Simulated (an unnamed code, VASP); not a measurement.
One calculation of SnTeSe, two programs

```
CELL_PARAMETERS angstrom
3.93462 0.00000 0.00000
-1.96731 3.40748 0.00000
0.00000 0.00000 32.00000
ATOMIC_POSITIONS crystal
Sn 0.00000 0.00000 0.50304
Se 0.33333 0.66667 0.55197
Te 0.66667 0.33333 0.44499
```

The cell was built by a generator and needn't be a form met in nature.

Alike in both runs: functional PBE; dispersion D3(BJ); k mesh 12 × 12 × 1; occupations gaussian, width 0.1 eV; no spin polarisation.

The unnamed code relaxed the structure, and its values are those at the end. VASP's run is a single point on that final structure, the one shown.

|  | VASP | unnamed code |
| --- | --- | --- |
| version | VASP 6.6.1 | unnamed code |
| potentials or method | VASP PAW PBE potentials, release 64 (Sn_d, Se, Te) | scalar-relativistic, plane waves, PAW |
| plane-wave cutoff (eV) | 520 | 420 |
| valence electrons in the cell | 26 | 46 |

```csv
,VASP,unnamed code,unnamed code less VASP
gap on the k mesh at the Fermi level (eV),none,none,-
rms of the force components (eV/Å),0.006,0.000,-0.0064
"work function, face that differs most (eV)",4.93,4.92,-0.005
```

A gap of «none» marks a metal or a gap that the smearing closes. With one functional, cell and mesh, what is left measures potentials, basis and numerics. The two sets of potentials don't hold the same shells in valence.

The runs have no spin-orbit coupling, so splittings on Te are missing.
